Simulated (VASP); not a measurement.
VASP runs on Au (fcc) share one base input (PBE GGA, plane waves, VASP's PBE PAW potentials (set 64)) and change the settings named in each case.

POSCAR:
```
Au
1
    0.0000000000     2.0861290000     1.9915760000
    2.0550140000     0.0000000000     1.9915760000
    2.0550140000     2.0861290000     0.0000000000
Au
1
Direct
  0.0000000000   0.0000000000   0.0000000000
```

### INCAR
```
ALGO=Normal
EDIFF=1E-6
ENCUT=400
GGA=PE
ISIF=2
ISMEAR=1
LASPH=.TRUE.
LCHARG=.FALSE.
LMAXMIX=6
LREAL=.FALSE.
LWAVE=.FALSE.
NELM=100
PREC=Accurate
SIGMA=0.1
SYSTEM=Au
```

File KPOINTS:
```
Regular mesh
0
G
14 14 14
0 0 0
```

POTCAR, in this order: Au (PBE.64 set). Program: vasp_std.

| change | E(σ→0) (eV/atom) | pressure (GPa) | plane waves |
|---|---|---|---|
| base run | -3.1956 | 8.03 | 323 |
| ENCUT = 250 | -3.2046 | 7.69 | 163 |
| ENCUT = 300 | -3.2009 | 7.30 | 210 |
| ENCUT = 350 | -3.1953 | 7.38 | 269 |
| ENCUT = 500 | -3.1957 | 8.00 | 446 |
| ENCUT = 650 | -3.1957 | 8.10 | 660 |
| ENCUT = 750 | -3.1957 | 8.07 | 827 |
 Unless said otherwise, spin-orbit coupling is left out, though it shifts the bands of the heavy elements here.

Left out are runs that ran out of time, are held back, or changed the cell or the kind of run, fixed moments of cells without a moment, rows past the twelfth, gaps on odd meshes, pressures of charged cells and columns that move by less than the noise.

The compound is Au in the fcc structure. The cell was not relaxed at this level, it is distorted from the ideal structure.
